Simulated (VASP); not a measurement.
Output of a VASP run:

**OUTCAR**
```
 ion  position               nearest neighbor table
   1  0.000  0.500  0.356-   5 2.39   6 2.39   6 2.39   6 2.39   6 2.39   2 3.38   2 3.38   2 3.38
                             2 3.38
   2  0.500  0.000  0.452-   6 2.39   5 2.39   5 2.39   5 2.39   5 2.39   8 2.39   1 3.38   1 3.38
                             1 3.38   1 3.38   3 3.38   3 3.38   3 3.38   3 3.38
   3  0.000  0.500  0.548-   7 2.39   8 2.39   8 2.39   8 2.39   8 2.39   5 2.39   4 3.38   4 3.38
                             4 3.38   4 3.38   2 3.38   2 3.38   2 3.38   2 3.38
   4  0.500  0.000  0.644-   8 2.39   7 2.39   7 2.39   7 2.39   7 2.39   3 3.38   3 3.38   3 3.38
                             3 3.38
   5  0.000  0.500  0.452-   1 2.39   2 2.39   2 2.39   2 2.39   2 2.39   3 2.39
   6  0.500  0.000  0.356-   2 2.39   1 2.39   1 2.39   1 2.39   1 2.39
   7  0.000  0.500  0.644-   3 2.39   4 2.39   4 2.39   4 2.39   4 2.39
   8  0.500  0.000  0.548-   4 2.39   3 2.39   3 2.39   3 2.39   3 2.39   2 2.39
  LATTYP: Found a simple tetragonal cell.
 ALAT       =     3.3818138864
 C/A-ratio  =     7.3418743806
 Subroutine PRICEL returns:
 Original cell was already a primitive cell.
 Subroutine GETGRP returns: Found 16 space group operations
The static configuration has the point symmetry D_2d.
 The point group associated with its full space group is D_4h.
The dynamic configuration has the point symmetry D_2d.
 Subroutine INISYM returns: Found 16 space group operations
 Subroutine IBZKPT returns following result:
 Found     10 irreducible k-points:

 Following reciprocal coordinates:
            Coordinates               Weight
  0.000000  0.000000  0.000000      1.000000
  0.166667  0.000000  0.000000      4.000000
  0.333333  0.000000  0.000000      4.000000
  0.500000  0.000000  0.000000      2.000000
  0.166667  0.166667  0.000000      4.000000
  0.333333  0.166667  0.000000      8.000000
  0.500000  0.166667  0.000000      4.000000
  0.333333  0.333333  0.000000      4.000000
  0.500000  0.333333  0.000000      4.000000
  0.500000  0.500000  0.000000      1.000000
   k-points           NKPTS =     10   k-points in BZ     NKDIM =     10   number of bands    NBANDS=     43
   number of dos      NEDOS =    301   number of ions     NIONS =      8
   total plane-waves  NPLWV =  45360
   dimension x,y,z NGX =    18 NGY =   18 NGZ =  140
   dimension x,y,z NGXF=    36 NGYF=   36 NGZF=  280
   ions per type =               4   4
   PREC   = normal    normal or accurate (medium, high low for compatibility)
   ISTART =      0    job   : 0-new  1-cont  2-samecut
   ICHARG =      2    charge: 1-file 2-atom 10-const
   ISPIN  =      1    spin polarized calculation?
   LNONCOLLINEAR =      F non collinear calculations
   LSORBIT =      F    spin-orbit coupling
   INIWAV =      1    electr: 0-lowe 1-rand  2-diag
   ENCUT  =  450.0 eV  33.07 Ry    5.75 a.u.   5.85  5.85 42.95*2*pi/ulx,y,z
   NELM   =    100;   NELMIN=  4; NELMDL= -5     # of ELM steps
   EDIFF  = 0.1E-04   stopping-criterion for ELM
   LREAL  =      F    real-space projection
   NLSPLINE    = F    spline interpolate recip. space projectors
   LMAXMIX     =    4 max onsite mixed and CHGCAR
   VOSKOWN=      0    Vosko Wilk Nusair interpolation
   EDIFFG = -.3E-01   stopping-criterion for IOM
   NSW    =     50    number of steps for IOM
   NBLOCK =      1;   KBLOCK =     50    inner block; outer block
   IBRION =      2    ionic relax: 0-MD 1-quasi-New 2-CG
   NFREE  =      1    steps in history (QN), initial steepest desc. (CG)
   ISIF   =      2    stress and relaxation
   ISYM   =      2    0-nonsym 1-usesym 2-fastsym
   TEIN   =    0.0    initial temperature
   TEBEG  =    0.0;   TEEND  =   0.0 temperature during run
   SMASS  =  -3.00    Nose mass-parameter (am)
   PSTRESS=    0.0 pullay stress
   NELECT =      72.0000    total number of electrons
   EFERMI =   0.00;   METHOD = LEGACY
   ISMEAR =     0;   SIGMA  =   0.05  broadening in eV -4-tet -1-fermi 0-gaus
   IALGO  =     38    algorithm
   LDIAG  =      T    sub-space diagonalisation (order eigenvalues)
   IMIX   =      4    mixing-type and parameters
     AMIX     =   0.40;   BMIX     =  1.00
     AMIX_MAG =   1.60;   BMIX_MAG =  1.00
     AMIN     =   0.10
   GGA     = PE    functional components
   VOSKOWN =     0    Vosko Wilk Nusair interpolation
...
```

OSZICAR:
```
       N       E                     dE             d eps       ncg     rms          rms(c)
DAV:   1     0.573474306360E+03    0.57347E+03   -0.32991E+04   892   0.131E+03
DAV:   2     0.222564741986E+02   -0.55122E+03   -0.53816E+03  1014   0.370E+02
DAV:   3    -0.366869529823E+02   -0.58943E+02   -0.58246E+02   949   0.111E+02
DAV:   4    -0.382008729691E+02   -0.15139E+01   -0.15056E+01   961   0.182E+01
DAV:   5    -0.382251190581E+02   -0.24246E-01   -0.24180E-01   969   0.217E+00    0.202E+01
DAV:   6    -0.303942988057E+02    0.78308E+01   -0.42609E+01  1345   0.579E+01    0.165E+01
DAV:   7    -0.303646884172E+02    0.29610E-01   -0.52063E+00   933   0.132E+01    0.996E+00
DAV:   8    -0.303379839985E+02    0.26704E-01   -0.28083E+00  1006   0.790E+00    0.366E+00
DAV:   9    -0.301633128058E+02    0.17467E+00   -0.60961E-01  1114   0.475E+00    0.139E+00
DAV:  10    -0.301485934941E+02    0.14719E-01   -0.11276E-01   957   0.162E+00    0.563E-01
DAV:  11    -0.301487564503E+02   -0.16296E-03   -0.59393E-03   990   0.466E-01    0.411E-01
DAV:  12    -0.301477793624E+02    0.97709E-03   -0.16364E-02  1007   0.640E-01    0.341E-01
DAV:  13    -0.301472939809E+02    0.48538E-03   -0.67250E-03  1116   0.431E-01    0.126E-01
DAV:  14    -0.301472923501E+02    0.16308E-05   -0.29637E-03  1097   0.222E-01    0.950E-02
DAV:  15    -0.301473020460E+02   -0.96959E-05   -0.13614E-03  1008   0.201E-01    0.404E-02
DAV:  16    -0.301475133370E+02   -0.21129E-03   -0.16416E-04   927   0.620E-02    0.306E-02
DAV:  17    -0.301478259530E+02   -0.31262E-03   -0.18882E-04   807   0.523E-02    0.319E-02
DAV:  18    -0.301479421432E+02   -0.11619E-03   -0.48551E-05   675   0.441E-02    0.151E-02
DAV:  19    -0.301480081041E+02   -0.65961E-04   -0.58441E-06   691   0.128E-02    0.539E-03
DAV:  20    -0.301480559861E+02   -0.47882E-04   -0.46545E-06   672   0.772E-03    0.736E-03
DAV:  21    -0.301480627847E+02   -0.67986E-05   -0.11924E-06   695   0.388E-03
   1 F= -.30148063E+02 E0= -.30146708E+02  d E =-.301481E+02
       N       E                     dE             d eps       ncg     rms          rms(c)
DAV:   1    -0.301486524999E+02   -0.59651E-03   -0.44968E-01   896   0.320E+00    0.788E-02
DAV:   2    -0.301488384177E+02   -0.18592E-03   -0.24821E-03   995   0.269E-01    0.321E-02
DAV:   3    -0.301488373805E+02    0.10373E-05   -0.14622E-04  1071   0.563E-02    0.343E-02
DAV:   4    -0.301488299383E+02    0.74422E-05   -0.69218E-05   643   0.385E-02
   2 F= -.30148830E+02 E0= -.30147473E+02  d E =-.767154E-03
       N       E                     dE             d eps       ncg     rms          rms(c)
DAV:   1    -0.301489596266E+02   -0.12225E-03   -0.87605E-01   887   0.446E+00    0.110E-01
DAV:   2    -0.301493168813E+02   -0.35725E-03   -0.48269E-03   977   0.375E-01    0.428E-02
DAV:   3    -0.301493104034E+02    0.64778E-05   -0.19799E-04  1090   0.668E-02    0.427E-02
DAV:   4    -0.301493001264E+02    0.10277E-04   -0.11173E-04   710   0.485E-02    0.252E-02
DAV:   5    -0.301492996895E+02    0.43688E-06   -0.44438E-05   767   0.281E-02
   3 F= -.30149300E+02 E0= -.30147941E+02  d E =-.123690E-02
```

**OUTCAR**
```
------------------------ aborting loop because EDIFF is reached ----------------------------------------
  FORCE on cell =-STRESS in cart. coord.  units (eV):
  Direction    XX          YY          ZZ          XY          YZ          ZX
  --------------------------------------------------------------------------------------
  Total       -4.7448580     -4.7448580     -0.9694032      0.0000000      0.0000000      0.0000000
  in kB      -26.7718106    -26.7718106     -5.4696431      0.0000000      0.0000000      0.0000000
  external PRESSURE =     -19.6710881 kB  Pullay stress =       0.0000000 kB
  volume of cell :      283.96
      direct lattice vectors                 reciprocal lattice vectors
     3.381813886  0.000000000  0.000000000     0.295699300  0.000000000  0.000000000
     0.000000000  3.381813886  0.000000000     0.000000000  0.295699300  0.000000000
     0.000000000  0.000000000 24.828852732     0.000000000  0.000000000  0.040275723
 POSITION                                       TOTAL-FORCE (eV/Angst)
 -----------------------------------------------------------------------------------
      0.00000      1.69091      8.83567        -0.000000     -0.000000      0.012812
      1.69091      0.00000     11.21129         0.000000      0.000000      0.003506
      0.00000      1.69091     13.61756         0.000000      0.000000     -0.003506
      1.69091      0.00000     15.99318         0.000000      0.000000     -0.012812
      0.00000      1.69091     11.21858         0.000000      0.000000      0.017718
      1.69091      0.00000      8.82501         0.000000      0.000000     -0.006944
      0.00000      1.69091     16.00384        -0.000000      0.000000      0.006944
      1.69091      0.00000     13.61028        -0.000000      0.000000     -0.017718
 -----------------------------------------------------------------------------------
    total drift:                                0.000000      0.000000     -0.000000
  FREE ENERGIE OF THE ION-ELECTRON SYSTEM (eV)
  ---------------------------------------------------
  free  energy   TOTEN  =       -30.1492996895 eV

  energy  without entropy=      -30.1465814190  energy(sigma->0) =      -30.14794055

 reached required accuracy - stopping structural energy minimisation
```
(Selected blocks of OUTCAR.)

### POSCAR
```
CdO(100) slab
1
    3.3818138864     0.0000000000     0.0000000000
    0.0000000000     3.3818138864    -0.0000000000
   -0.0000000000    -0.0000000000    24.8288527325
Cd O
4 4
Direct
  0.0000000000   0.5000000000   0.3555330000
  0.5000000000   0.0000000000   0.4518440000
  0.0000000000   0.5000000000   0.5481560000
  0.5000000000   0.0000000000   0.6444670000
  0.0000000000   0.5000000000   0.4518440000
  0.5000000000   0.0000000000   0.3555330000
  0.0000000000   0.5000000000   0.6444670000
  0.5000000000   0.0000000000   0.5481560000
```

Task: Write an INCAR and KPOINTS that could have produced this output.

Result: Several could match; the one computed here: the input of the run itself, PBE GGA, plane waves, VASP's PBE PAW potentials (set 64).

### KPOINTS
```
Automatic mesh
0
Gamma
6 6 1
0 0 0
```

**INCAR**
```
ALGO=Normal
DIPOL=0.5 0.5 0.5
EDIFF=1E-5
EDIFFG=-0.03
ENCUT=450
GGA=PE
IBRION=2
IDIPOL=3
ISIF=2
ISMEAR=0
LASPH=.TRUE.
LCHARG=.FALSE.
LDIPOL=.TRUE.
LMAXMIX=4
LREAL=.FALSE.
LWAVE=.TRUE.
NELM=100
NELMIN=4
NSW=50
PREC=Normal
SIGMA=0.05
SYSTEM=CdO(100) slab
```

POTCAR, in this order: Cd O (PBE.64 set). Program: vasp_std.

At this cut-off the stress carries a Pulay error, which pulls relaxed volumes low.

The cell is a thin slab with vacuum, built from CdO (rock salt): (100) face.
